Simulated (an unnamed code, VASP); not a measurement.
# W (Br/W(110)): VASP beside the unnamed code, part 2 of 2

Aim: how closely do two programs agree when they are given the same cell, functional and k mesh? The cell is taken from a series of runs on this material, whose earlier steps may have relaxed, scaled, displaced or heated it; both programs get it as it stands.

VASP 6.6.1 and the unnamed code.

So far: Set-up; VASP: single point, LDA.

### Step 3. The unnamed code: single point, LDA

Level of this step: the unnamed code beside VASP: Kohn-Sham DFT, plane waves, LDA (unnamed code).

The unnamed code runs on its default PAW (the set named soft_2) files.

The same cell, functional (in two slightly different forms), mesh and smearing now go to the unnamed code, which takes its cutoff from its data sets.

File input.yaml:

```yaml
crystal:
  lattice:
    - [4.468914857, -3.16, 0.0]
    - [4.468914857, 3.16, 0.0]
    - [0.0, 0.0, 27.0633793813]
  atoms:
    - { symbol: W, position: [0.0, 0.0, 0.3325527043] }
    - { symbol: W, position: [0.25, 0.25, 0.4151165777] }
    - { symbol: W, position: [0.0, 0.0, 0.4959644948] }
    - { symbol: W, position: [0.253015838, 0.253015838, 0.5760055362] }
    - { symbol: W, position: [0.0, 0.5, 0.3325527043] }
    - { symbol: W, position: [0.25, 0.75, 0.4151165777] }
    - { symbol: W, position: [0.0, 0.5, 0.4972248644] }
    - { symbol: W, position: [0.2553338344, 0.7446661656, 0.5749106142] }
    - { symbol: W, position: [0.5, 0.0, 0.3325527043] }
    - { symbol: W, position: [0.75, 0.25, 0.4151165777] }
    - { symbol: W, position: [0.5, 0.0, 0.4972248644] }
    - { symbol: W, position: [0.7446661656, 0.2553338344, 0.5749106142] }
    - { symbol: W, position: [0.5, 0.5, 0.3325527043] }
    - { symbol: W, position: [0.75, 0.75, 0.4151165777] }
    - { symbol: W, position: [0.5, 0.5, 0.4951353607] }
    - { symbol: W, position: [0.746984162, 0.746984162, 0.5760055362] }
kpoints:
  mp_grid: { grid: [6, 6, 1] }
hamiltonian:
  xc: lda
scf:
  occupations: { method: fermi_dirac, width: 0.1 }
  convergence: { dr2_threshold: 1.0e-08 }
efield:
  axis: 3
  dipole_correction: true
  ramp_position: 0.97
  ramp_width: 0.06
output:
  write_potential: true
  write_density: true
  volumetric_format: npy
```

Run with:

```
dft run input.yaml --threads 4 --pin off --max-ram 12288MiB --backend cpu --events-out ev --progress --plain --runs-dir out
```

Numbers of over 12 decimals in the logs are rounded to 6 here.

The program printed:

```text
Engine: dft, aarch64-unknown-linux-gnu
Pseudopotentials: kind: paw
Pseudopotential: W, paw, valence charge 14, recommended cutoff 420 eV (normal), W.paw
Functional definition: SPW92
  exchange = slater_x
  correlation = pw_c
Crystal: 16 atoms, lattice volume = 764.366 Å³
Basis set: ecut = 420 eV, 14935 PW (Γ)
Bands: 135, of which v1, the nominal top of the filled ones, is band 112 counted from 1 (111 counted from 0)
Symmetry: 4 space group operations
Space group: Cmm2 (ITA 35), of the structure as read, at distance tolerance 9.1e-5 Å
k-points: 13 of 36
Non-local potential: W, projectors of the file, l = 0: 3, l = 1: 2, l = 2: 2, l = 3: 1
PAW form: soft (Blöchl's): semilocal exchange-correlation on the pseudo side does not see the compensation charge
PAW frozen core: W, regenerated for the run's functional, and the local potential with it (the file was generated under x = pbe(κ = 0.804, μ = 0.219515), c = pbe(β = 0.066725))
PAW one-centre angular grid: W, 590 points (default); XC on 64 Gauss nodes
Initial density: superposition of atomic densities (neutral atoms: chi_scale 0, normalization atom), corrected by the library's trained network
Initial wavefunctions: pseudopotential atomic-orbital guess
Functional: x = slater, c = lda
SCF iter   1: F=—  HF=-162065.017489 eV  |F-HF|=—  |Δ(HF+E_count)|=         —  Δρ=1.05e-2  dr2=1.01e1  ethr=1.77e-3  p=0.015 e·Å  D=3.58e-3 V/Å  ΔV_dip=-0.10 eV  dr2_dipole=4.41e-3  V_vac-E_F(+/−)=5.31/5.41 eV  ⟨swp⟩=9.8  Hψ=8850  notcnv=0
efield: sawtooth ramp at fractional position 0.9700 (set: `efield.ramp_position`, or a place that a band, a saddle search or an elastic batch's reference lends), width 0.0600; the density the first Hamiltonian is built on has a dipole p = 0.015 e·Å; the dipole correction subtracts the counter field D = 3.58e-3 V/Å, which shifts the + side's vacuum level by -0.10 eV against the − side's; the planar-averaged density in the ramp window peaks in size at 1.0e-5 e/Å³
preconditioner: auto → LDOS  [metal: Δε(μ)=0.018 eV  Ē_g=4.615 eV  σ=0.100 eV  W_gap=0.05  n_scr=134 (ndim 8)  ℏωp=13.2 eV  f_vac=0.601  D(μ)=12.59/eV (n_scr^D=76)  β→1.0]
SCF iter   2: F=—  HF=-162064.574146 eV  |F-HF|=—  |Δ(HF+E_count)|=   4.43e-1  Δρ=3.93e-3  dr2=7.36e-1  ethr=1.77e-3  p=0.018 e·Å  D=4.21e-3 V/Å  ΔV_dip=-0.11 eV  dr2_dipole=6.09e-4  V_vac-E_F(+/−)=5.09/5.21 eV  ⟨swp⟩=3.5  Hψ=2656  notcnv=0
SCF iter   3: F=—  HF=-162064.535029 eV  |F-HF|=—  |Δ(HF+E_count)|=   3.91e-2  Δρ=6.96e-4  dr2=1.26e-2  ethr=3.29e-4  p=0.017 e·Å  D=4.04e-3 V/Å  ΔV_dip=-0.11 eV  dr2_dipole=4.45e-5  V_vac-E_F(+/−)=5.09/5.19 eV  ⟨swp⟩=2.5  Hψ=2486  notcnv=0
SCF iter   4: F=—  HF=-162064.535434 eV  |F-HF|=—  |Δ(HF+E_count)|=   4.06e-4  Δρ=2.51e-4  dr2=1.36e-3  ethr=5.64e-6  p=0.017 e·Å  D=4.13e-3 V/Å  ΔV_dip=-0.11 eV  dr2_dipole=6.60e-8  V_vac-E_F(+/−)=5.08/5.19 eV  ⟨swp⟩=3.1  Hψ=3079  notcnv=0
SCF iter   5: F=—  HF=-162064.535311 eV  |F-HF|=—  |Δ(HF+E_count)|=   1.23e-4  Δρ=9.05e-5  dr2=9.28e-5  ethr=6.05e-7  p=0.018 e·Å  D=4.15e-3 V/Å  ΔV_dip=-0.11 eV  dr2_dipole=3.54e-8  V_vac-E_F(+/−)=5.07/5.19 eV  ⟨swp⟩=2.6  Hψ=2699  notcnv=0
SCF iter   6: F=—  HF=-162064.535312 eV  |F-HF|=—  |Δ(HF+E_count)|=   1.64e-7  Δρ=2.48e-5  dr2=1.31e-5  ethr=4.14e-8  p=0.018 e·Å  D=4.17e-3 V/Å  ΔV_dip=-0.11 eV  dr2_dipole=8.31e-10  V_vac-E_F(+/−)=5.07/5.18 eV  ⟨swp⟩=2.9  Hψ=3147  notcnv=0
SCF iter   7: F=—  HF=-162064.536096 eV  |F-HF|=—  |Δ(HF+E_count)|=   7.84e-4  Δρ=8.26e-6  dr2=1.20e-6  ethr=5.86e-9  p=0.018 e·Å  D=4.19e-3 V/Å  ΔV_dip=-0.11 eV  dr2_dipole=1.84e-10  V_vac-E_F(+/−)=5.07/5.18 eV  ⟨swp⟩=2.5  Hψ=2581  notcnv=0
SCF iter   8: F=—  HF=-162064.536096 eV  |F-HF|=—  |Δ(HF+E_count)|=   5.15e-7  Δρ=3.02e-6  dr2=1.94e-7  ethr=5.34e-10  p=0.018 e·Å  D=4.19e-3 V/Å  ΔV_dip=-0.11 eV  dr2_dipole=1.66e-11  V_vac-E_F(+/−)=5.07/5.18 eV  ⟨swp⟩=3.5  Hψ=3654  notcnv=0
SCF iter   9: F=—  HF=-162064.536096 eV  |F-HF|=—  |Δ(HF+E_count)|=   4.50e-8  Δρ=9.45e-7  dr2=1.06e-8  ethr=8.64e-11  p=0.018 e·Å  D=4.19e-3 V/Å  ΔV_dip=-0.11 eV  dr2_dipole=9.41e-12  V_vac-E_F(+/−)=5.07/5.18 eV  ⟨swp⟩=2.9  Hψ=3169  notcnv=0
SCF iter  10: F=-162064.536096 eV  HF=-162064.536096 eV  |F-HF|=3.00e-9  |Δ(HF+E_count)|=  4.66e-10  Δρ=4.88e-7  dr2=4.15e-9  ethr=4.46e-12  p=0.018 e·Å  D=4.20e-3 V/Å  ΔV_dip=-0.11 eV  dr2_dipole=5.68e-13  V_vac-E_F(+/−)=5.07/5.18 eV  ⟨swp⟩=7.3  Hψ=4710  notcnv=0
SCF 1 converged in 10 iterations: F = -162064.536096 eV  dr2 = 4.15e-9
  greatest PAW one-centre occupation: 1.000 electrons in one spin orbital (limit 2), on the W atom at site 8 (counted from 0), in its partial waves of l = 0
WARN: The output density's exchange-correlation potential varies sharply where the density is thin. Do not read a vacuum level from v_tot or v_xc, or from such a field of the output density. On a cell that repeats whose density bears no net charge and no dipole along the vacuum's axis use v_es (v_loc + v_h of the components); under efield.dipole_correction with no amplitude use v_es + v_field, which holds any externa [...]
SCF converged after 10 iterations
Free energy (F): -162064.536096 eV
Harris-Foulkes:  -162064.536096 eV  (|F-HF|=3.00e-9)
Internal energy: -162064.138480 eV  (E = F + TS)
E sigma→0 (E₀):  -162064.337288 eV
Entropy (-TS):   -0.397617 eV (-24.851 meV/atom)
Fermi energy:    4.036331 eV
Dipole field:    D = 0.004195 V/Å  (p = 0.017722 e·Å, saw-weighted, corrected)
Work function:   Φ+ = 5.0683 eV   Φ− = 5.1819 eV
Levels:          The Fermi level and band energies are counted from a zero that moves with the ramp; work functions are not
--- Per-component energies (eV) ---
  E_band       = -5426.344619
  E_kinetic    = 7185.412212
  E_local      = -346568.004488  (includes V_loc(G=0)·N_el)
  E_nonlocal   = 113.529320
  E_hartree    = 169863.112458
  E_xc         = -4224.046891
  E_vxc        = -3801.840770  (∫ρ·V_xc dr)
  E_paw        = -132954.894501  (= ΣΔE_a)
  E_vpaw       = -2082.812130  (= ΣTr[D̂ρ^β])
  E_aug_tail   = -0.000984  (compensation charges beyond the density's cutoff)
  E_efield     = 0.000037  (sawtooth field / dipole correction)
  E_vefield    = 1.147662  (∫n·V_field dr)
  E_ewald      = 144516.223912
  E_core_change = 4.530447  (= ΣΔE_core)
  E_smearing   = -0.397617  (= −TS)
  E_closure    = -0.000000  (closes the sum)
  Σ components = -162064.536096   (vs F -162064.536096, Δ=0.00e0)
--- Band table (eV; the first three rows and the last of 13) ---
  k-point 0: bands = [... 108 lower, 4.7847, 4.8044, 4.8134, 4.8148, 4.8385, 4.8484, 5.1505, 5.2007, ... 19 higher]
  k-point 1: bands = [... 108 lower, 4.1307, 4.3405, 4.3560, 4.3910, 4.6083, 5.0414, 5.1891, 5.2644, ... 19 higher]
  k-point 2: bands = [... 108 lower, 3.3142, 3.6001, 3.7879, 4.0151, 4.0698, 4.3381, 4.5180, 4.7564, ... 19 higher]
  k-point 12: bands = [... 108 lower, 3.1492, 3.1631, 3.2600, 3.3281, 3.3589, 3.3824, 3.6526, 3.7047, ... 19 higher]
```

Run time: 62 s. Hardware: 4 threads of Arm Neoverse V1, shared host; peak memory 2.7 GiB.

The column dr2 measures how far the density is from self-consistency, as an energy; F and HF (Harris–Foulkes) agree once it is small.

### Step 4. Comparison

Known differences besides the potentials themselves: the data sets hold 224 valence electrons in the unnamed code (on its default PAW (the set named soft_2) files) and 96 in VASP; the cutoff is 420 eV in the unnamed code and 520 eV in VASP; VASP's log shows a relativistic correction to its local exchange, the unnamed code's none. Total energies have different zeros and are not compared.

Compared:

| quantity | unnamed code | VASP | difference |
| --- | --- | --- | --- |
| work function, lower of the two faces (eV) | 5.07 | 5.08 | -0.01 |
| work function, higher of the two faces (eV) | 5.18 | 5.19 | -0.01 |

Where the cell holds vacuum, a pressure given here is an average over it and none of the material.

### Step 5. Summary of results

| Property | Result |
| --- | --- |
| difference in work function, higher of the two faces (single point, LDA) | -0.011 eV |

**Reading.** The difference in work function, higher of the two faces is -0.011 eV (single point, LDA). The data sets hold unlike numbers of valence electrons (224 in the unnamed code and 96 in VASP), so part of the differences may come from the potentials. How closely two codes agree says nothing of how well the functional describes the real material.

[Lines on the potential files, build, host, timing and source positions are cut from VASP's logs without a mark.]

[Logs are printed without paths, hosts, clocks, repeated set-up lines and the standing remarks that a program may print on its own settings, such as how far it seeks lower states.]

[Hosts, paths, dates, database ids (printed as entryN), source tags and the programs' standing remarks are cut or masked in the printed files.]

[VASP runs that did not converge can be left out without a line of their own.]
